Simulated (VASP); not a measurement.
# Dy2Ti (P4/mbm) in VASP: notebook

The runs below take Dy2Ti through single point, relaxation of cell and atoms, with PBE.

Everything below comes from runs of VASP 6.6.1. Logs are shortened: lines on timing, memory, paths and dates and some standing lists are left out, and cuts for length are marked.

## (1) The cell of the first run

It takes space group P4/mbm (No. 127, tetragonal). The conventional cell has a = 7.652 Å, b = 7.652 Å, c = 3.090 Å, α = 90.00°, β = 90.00°, γ = 90.00°. Within 3.6 Å of Dy (site symmetry m2m) lie 2 Ti at 2.74 Å and 2 Dy at 3.09 Å. Within 3.6 Å of Ti (site symmetry 4/m) lie 4 Dy at 2.74 Å and 2 Ti at 3.09 Å.

The cell was built from a structure type or drawn by symmetry, and may not be a known phase.

## (2) Single point, PBE

The input, INCAR:

```
SYSTEM = Dy2Ti
ALGO = Normal
EDIFF = 1E-6
ENCUT = 500
GGA = PE
GGA_COMPAT = .False.
ISIF = 2
ISMEAR = 0
LASPH = .True.
LCHARG = .True.
LELF = .True.
LMAXMIX = 6
LREAL = .False.
LVHAR = .True.
LWAVE = .False.
NBANDS = 39
NELM = 200
PREC = Accurate
SIGMA = 0.2
```

The input, KPOINTS:

```
k-points
0
Gamma
  3 3 5
  0 0 0
```

The input, POSCAR:

```
Dy2Ti
1.0
    7.6518969843      0.0000000000      0.0000000000
    0.0000000000      7.6518969843      0.0000000000
    0.0000000000      0.0000000000      3.0902610576
Dy Ti
4 2
Direct
    0.7116527265      0.2116527265      0.5000000000
    0.2883472735      0.7883472735      0.5000000000
    0.7883472735      0.7116527265      0.5000000000
    0.2116527265      0.2883472735      0.5000000000
    0.0000000000      0.0000000000      0.5000000000
    0.5000000000      0.5000000000      0.5000000000
```

Potentials or basis: VASP PAW PBE potentials, release 64 (Dy_3, Ti_sv), 4f in core.

Launch:

```bash
$ cat potpaw_PBE.64/Dy_3/POTCAR potpaw_PBE.64/Ti_sv/POTCAR > POTCAR
$ mpirun -np 1 vasp_std > vasp.out
```

OUTCAR:

```text
SYSTEM = Dy2Ti
   EDIFF = 1E-6
   ENCUT = 500
   GGA = PE
   ISIF = 2
   ISMEAR = 0
   LASPH = .True.
   LREAL = .False.
   NELM = 200
   PREC = Accurate

 ion  position               nearest neighbor table
   1  0.712  0.212  0.500-   5 2.74   6 2.74
   2  0.288  0.788  0.500-   5 2.74   6 2.74
   3  0.788  0.712  0.500-   5 2.74   6 2.74
   4  0.212  0.288  0.500-   5 2.74   6 2.74
   5  0.000  0.000  0.500-   1 2.74   2 2.74   3 2.74   4 2.74
   6  0.500  0.500  0.500-   1 2.74   2 2.74   3 2.74   4 2.74

  LATTYP: Found a simple tetragonal cell.
 ALAT       =     7.6518969843
 C/A-ratio  =     0.4038555490

  Lattice vectors:

 A1 = (   7.6518969843,   0.0000000000,   0.0000000000)
 A2 = (   0.0000000000,   7.6518969843,   0.0000000000)
 A3 = (   0.0000000000,   0.0000000000,   3.0902610576)

Analysis of symmetry for initial positions (statically):
=====================================================================
 Subroutine PRICEL returns:
 Original cell was already a primitive cell.

 Routine SETGRP: Setting up the symmetry group for a
 simple tetragonal supercell.

 Subroutine GETGRP returns: Found 16 space group operations
 (whereof  8 operations were pure point group operations)
 out of a pool of 16 trial point group operations.

The static configuration has the point symmetry C_4h.
 The point group associated with its full space group is D_4h.

Analysis of symmetry for dynamics (positions and initial velocities):
=====================================================================
 Subroutine PRICEL returns:
 Original cell was already a primitive cell.

 Routine SETGRP: Setting up the symmetry group for a
 simple tetragonal supercell.

 Subroutine GETGRP returns: Found 16 space group operations
 (whereof  8 operations were pure point group operations)
 out of a pool of 16 trial point group operations.

The dynamic configuration has the point symmetry C_4h.
 The point group associated with its full space group is D_4h.

 Subroutine INISYM returns: Found 16 space group operations
 (whereof  8 operations are pure point group operations),
 and found     1 'primitive' translations

----------------------------------------------------------------------------------------

                                     Primitive cell

  volume of cell :     180.9395

  direct lattice vectors                    reciprocal lattice vectors
     7.651896984  0.000000000  0.000000000     0.130686548  0.000000000  0.000000000
     0.000000000  7.651896984  0.000000000     0.000000000  0.130686548  0.000000000
     0.000000000  0.000000000  3.090261058     0.000000000  0.000000000  0.323597256

  length of vectors
     7.651896984  7.651896984  3.090261058     0.130686548  0.130686548  0.323597256

  position of ions in fractional coordinates (direct lattice)
     0.711652726  0.211652726  0.500000000
     0.288347274  0.788347274  0.500000000
     0.788347274  0.711652726  0.500000000
     0.211652726  0.288347274  0.500000000
     0.000000000  0.000000000  0.500000000
     0.500000000  0.500000000  0.500000000

  ion indices of the primitive-cell ions
   primitive index   ion index
                 1           1
                 2           2
                 3           3
                 4           4
                 5           5
                 6           6

----------------------------------------------------------------------------------------

 KPOINTS: k-points

Automatic generation of k-mesh.
 Grid dimensions read from file:
 generate k-points for:    3    3    5

 Generating k-lattice:

  Cartesian coordinates                     Fractional coordinates (reciprocal lattice)
     0.043562183  0.000000000  0.000000000     0.333333333  0.000000000  0.000000000
     0.000000000  0.043562183  0.000000000     0.000000000  0.333333333  0.000000000
     0.000000000  0.000000000  0.064719451     0.000000000  0.000000000  0.200000000

  Length of vectors
     0.043562183  0.043562183  0.064719451

  Shift w.r.t. Gamma in fractional coordinates (k-lattice)
     0.000000000  0.000000000  0.000000000

 Subroutine IBZKPT returns following result:
 ===========================================

 Found      9 irreducible k-points:

 Following reciprocal coordinates:
            Coordinates               Weight
  0.000000  0.000000  0.000000      1.000000
  0.333333  0.000000  0.000000      4.000000
  0.333333  0.333333  0.000000      4.000000
  0.000000  0.000000  0.200000      2.000000
  0.333333  0.000000  0.200000      8.000000
  0.333333  0.333333  0.200000      8.000000
  0.000000  0.000000  0.400000      2.000000
  0.333333  0.000000  0.400000      8.000000
  0.333333  0.333333  0.400000      8.000000
   k-points           NKPTS =      9   k-points in BZ     NKDIM =      9   number of bands    NBANDS=     39
   number of dos      NEDOS =    301   number of ions     NIONS =      6
   total plane-waves  NPLWV =  75264
   dimension x,y,z NGX =    56 NGY =   56 NGZ =   24
   dimension x,y,z NGXF=   112 NGYF=  112 NGZF=   48
   ions per type =               4   2
   NGX,Y,Z   is equivalent  to a cutoff of  12.17, 12.17, 12.91 a.u.
   NGXF,Y,Z  is equivalent  to a cutoff of  24.33, 24.33, 25.82 a.u.
 SYSTEM =  Dy2Ti
   PREC   = accura    normal or accurate (medium, high low for compatibility)
   ISTART =      0    job   : 0-new  1-cont  2-samecut
   ICHARG =      2    charge: 1-file 2-atom 10-const
   ISPIN  =      1    spin polarized calculation?
   LNONCOLLINEAR =      F non collinear calculations
   LSORBIT =      F    spin-orbit coupling
   LASPH  =      T    aspherical Exc in radial PAW
   ENCUT  =  500.0 eV  36.75 Ry    6.06 a.u.  13.95 13.95  5.63*2*pi/ulx,y,z
   NELM   =    200;   NELMIN=  2; NELMDL= -5     # of ELM steps
   EDIFF  = 0.1E-05   stopping-criterion for ELM
   LREAL  =      F    real-space projection
   EDIFFG = 0.1E-04   stopping-criterion for IOM
   NSW    =      0    number of steps for IOM
   IBRION =     -1    ionic relax: 0-MD 1-quasi-New 2-CG
   NFREE  =      0    steps in history (QN), initial steepest desc. (CG)
   ISIF   =      2    stress and relaxation
   ISYM   =      2    0-nonsym 1-usesym 2-fastsym
   POTIM  = 0.5000    time-step for ionic-motion
   TEBEG  =    0.0;   TEEND  =   0.0 temperature during run
   PSTRESS=    0.0 pullay stress
   NELECT =      60.0000    total number of electrons
   NUPDOWN=      -1.0000    fix difference up-down
   EMIN   =  10.00;   EMAX   =-10.00  energy-range for DOS
   EFERMI =   0.00;   METHOD = LEGACY
   ISMEAR =     0;   SIGMA  =   0.20  broadening in eV -4-tet -1-fermi 0-gaus
   EFERMI_NEDOS =   21; number of points for ismear=-14 and -15
   IALGO  =     38    algorithm
   IMIX   =      4    mixing-type and parameters
     AMIX     =   0.40;   BMIX     =  1.00
     AMIX_MAG =   1.60;   BMIX_MAG =  1.00
  volume/ion in A,a.u.               =      30.16       203.51
  Fermi-wavevector in a.u.,A,eV,Ry     =   1.133133  2.141310 17.469741  1.283990
  Thomas-Fermi vector in A             =   2.269835
   LORBIT       =      0    0 simple, 1 ext, 2 COOP (PROOUT), +10 PAW based schemes
   GGA     = PE    functional components
   LHFCALC =     F    Hartree Fock is set to
   AEXX    =    0.0000 exact exchange contribution
   IVDW    =     0    specifies the selected vdW correction
   LEPSILON=     F    determine dielectric tensor
   LRPA    =     F    only Hartree local field effects (RPA)
 non-spin polarized calculation
 Gauss-broadening in eV      SIGMA  =   0.20
  energy-cutoff  :      500.00
  volume of cell :      180.94
 maximum number of plane-waves:      4635
 NGX is ok and might be reduce to    56
   NGX = 27   NGY = 27   NGZ = 11

 number of electron      60.0000023 magnetization

 Free energy of the ion-electron system (eV)
  ---------------------------------------------------
  ext. energy  EPLUGINS =         0.00000000
  ---------------------------------------------------
  free energy    TOTEN  =       -28.67791404 eV

  energy without entropy =      -28.53763184  energy(sigma->0) =      -28.60777294

 E-fermi :   3.2610     XC(G=0):  -9.5439

 val. band max:        3.2185273900   @ k =   0.3333   0.0000   0.4000
 cond. band min:       3.2719108946   @ k =   0.3333   0.3333   0.2000
 fundamental gap:      0.0533835045
 Fermi energy:         3.2610237238

 k-point     1 :       0.0000    0.0000    0.0000
  band No.  band energies     occupation
      1     -53.2356      2.00000
      2     -53.2327      2.00000
      3     -29.5556      2.00000
      4     -29.5556      2.00000
      5     -29.5254      2.00000
      6     -29.5254      2.00000
[... 31 lines left out ...]
     38       4.6607      0.00000
     39       4.8205      0.00000

 k-point     2 :       0.3333    0.0000    0.0000
  band No.  band energies     occupation
      1     -53.2349      2.00000
      2     -53.2335      2.00000
      3     -29.5481      2.00000
      4     -29.5480      2.00000
      5     -29.5330      2.00000
      6     -29.5329      2.00000
[... 31 lines left out ...]
     38       4.9233      0.00000
     39       4.9375      0.00000

 k-point     3 :       0.3333    0.3333    0.0000
  band No.  band energies     occupation
      1     -53.2346      2.00000
      2     -53.2338      2.00000
      3     -29.5552      2.00000
      4     -29.5477      2.00000
      5     -29.5333      2.00000
      6     -29.5257      2.00000
[... 31 lines left out ...]
     38       4.7767      0.00000
     39       4.8428      0.00000

 k-point     4 :       0.0000    0.0000    0.2000
  band No.  band energies     occupation
      1     -53.2291      2.00000
      2     -53.2262      2.00000
      3     -29.5478      2.00000
      4     -29.5478      2.00000
      5     -29.5395      2.00000
      6     -29.5388      2.00000
[... 31 lines left out ...]
     38       4.9823      0.00000
     39       4.9831      0.00000
[... 124 lines left out ...]
     38       4.6941      0.00000
     39       5.1008      0.00000

 k-point     8 :       0.3333    0.0000    0.4000
  band No.  band energies     occupation
      1     -53.2176      2.00000
      2     -53.2162      2.00000
      3     -29.6465      2.00000
      4     -29.6460      2.00000
      5     -29.5281      2.00000
      6     -29.5280      2.00000
[... 31 lines left out ...]
     38       4.9182      0.00000
     39       5.2618      0.00000

 k-point     9 :       0.3333    0.3333    0.4000
  band No.  band energies     occupation
      1     -53.2173      2.00000
      2     -53.2166      2.00000
      3     -29.6463      2.00000
      4     -29.6461      2.00000
      5     -29.5349      2.00000
      6     -29.5277      2.00000
[... 31 lines left out ...]
     38       5.0175      0.00000
     39       5.1709      0.00000

------------------------ aborting loop because EDIFF is reached ----------------------------------------

  FORCE on cell =-STRESS in cart. coord.  units (eV):
  Direction    XX          YY          ZZ          XY          YZ          ZX
  --------------------------------------------------------------------------------------
  -------------------------------------------------------------------------------------
  Total       -0.5846026     -0.5846026      0.7156797      0.0000000      0.0000000      0.0000000
  in kB       -5.1765204     -5.1765204      6.3371777      0.0000000      0.0000000      0.0000000
  external PRESSURE =      -1.3386210 kB  Pullay stress =       0.0000000 kB

 VOLUME and BASIS-vectors are now :
 -----------------------------------------------------------------------------
  energy-cutoff  :      500.00
  volume of cell :      180.94
      direct lattice vectors                 reciprocal lattice vectors
     7.651896984  0.000000000  0.000000000     0.130686548  0.000000000  0.000000000
     0.000000000  7.651896984  0.000000000     0.000000000  0.130686548  0.000000000
     0.000000000  0.000000000  3.090261058     0.000000000  0.000000000  0.323597256

 POSITION                                       TOTAL-FORCE (eV/Angst)
 -----------------------------------------------------------------------------------
      5.44549      1.61954      1.54513        -0.024664     -0.024664      0.000000
      2.20640      6.03235      1.54513         0.024664      0.024664     -0.000000
      6.03235      5.44549      1.54513         0.024664     -0.024664      0.000000
      1.61954      2.20640      1.54513        -0.024664      0.024664     -0.000000
      0.00000      0.00000      1.54513         0.000000      0.000000      0.000000
      3.82595      3.82595      1.54513         0.000000      0.000000      0.000000
 -----------------------------------------------------------------------------------
    total drift:                               -0.000000      0.000000      0.000000

  FREE ENERGIE OF THE ION-ELECTRON SYSTEM (eV)
  ---------------------------------------------------
  free  energy   TOTEN  =       -28.6779140420 eV

  energy  without entropy=      -28.5376318427  energy(sigma->0) =      -28.60777294
```

Run time: 47 s. Hardware: 1 thread of AMD EPYC 9R45 (Zen 5), shared host; peak memory 0.24 GiB.

Results:

```yaml
Free_energy: -28.6779 eV
Pressure: -0.1 GPa
Largest_force: 0.035 eV/Å
Band_gap_on_the_k_mesh: zero (bands 30 and 31 overlap by 0.41 eV)
```

Forces on the atoms (eV/Å):
```
Dy  -0.025 -0.025  0.000
Dy   0.025  0.025  0.000
Dy   0.025 -0.025  0.000
Dy  -0.025  0.025  0.000
Ti   0.000  0.000  0.000
Ti   0.000  0.000  0.000
```

Caveat: the k points lie up to 0.41 Å⁻¹ apart; spin-orbit coupling is left out, which moves the levels of the heavy elements; the 4f electrons are frozen in the core, so they carry no moment and show no levels. Spin polarisation is off, so any magnetic state and its effect on volume and gap are missing.

[end of part 1 of 2]
